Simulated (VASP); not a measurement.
```
CELL_PARAMETERS angstrom
      2.82335     0.00000     0.00000
      0.00000     2.82335     0.00000
      0.00000     0.00000     4.05982
ATOMIC_POSITIONS crystal
  Ti 0.00000 0.00000 0.00000
  Al 0.50000 0.50000 0.50000
```

Computed with PBE GGA, VASP's PBE PAW potentials (set 64) (plane waves; VASP). Settings: 480 eV cut-off, 12×12×8 Γ-centred mesh, first-order Methfessel-Paxton smearing of 0.10 eV, potentials Ti_sv Al.

Each row applies one change to this cell, which was relaxed at other settings and keeps the small stress of the first row; at a fixed cut-off the stress holds a Pulay part, so it need not integrate to ΔE exactly. Stress is in GPa, positive when the cell is compressed.

| change | ΔE (meV/atom) | σxx | σyy | σzz | largest shear component, with its sign (GPa) | largest force (eV/Å) |
|---|---|---|---|---|---|---|
| none | 0.0 | 0.27 | 0.27 | 0.24 | 0.00 | 0.000 |
| biaxial strain of +1.5 % in the yz plane | 5.0 | -1.68 | -3.70 | -3.52 | 0.00 | 0.000 |
| isotropic strain of +4.0 % | 70.1 | -10.45 | -10.45 | -10.42 | 0.00 | 0.000 |
| atom 2 (Al) moved by 0.025 Å along y | 0.7 | 0.28 | 0.27 | 0.28 | 0.00 | 0.112 |
| isotropic strain of -1.0 % | 6.4 | 3.95 | 3.95 | 3.90 | 0.00 | 0.000 |
| uniaxial strain of +2.0 % along x | 3.2 | -3.59 | -0.87 | -1.30 | 0.00 | 0.000 |
| atom 1 (Ti) moved by 0.075 Å along y | 6.3 | 0.38 | 0.28 | 0.54 | 0.00 | 0.336 |
| isotropic strain of -4.0 % | 98.4 | 18.19 | 18.19 | 17.98 | 0.00 | 0.000 |
| atom 2 (Al) moved by 0.100 Å along z | 15.0 | 0.68 | 0.68 | 0.80 | 0.00 | 0.599 |

Failed runs are left out, and for metals the shear rows, which the mesh's noise covers.

The compound is TiAl in the L1_0 structure. The electron count is odd and the run is not spin-polarised, which forces a metal.
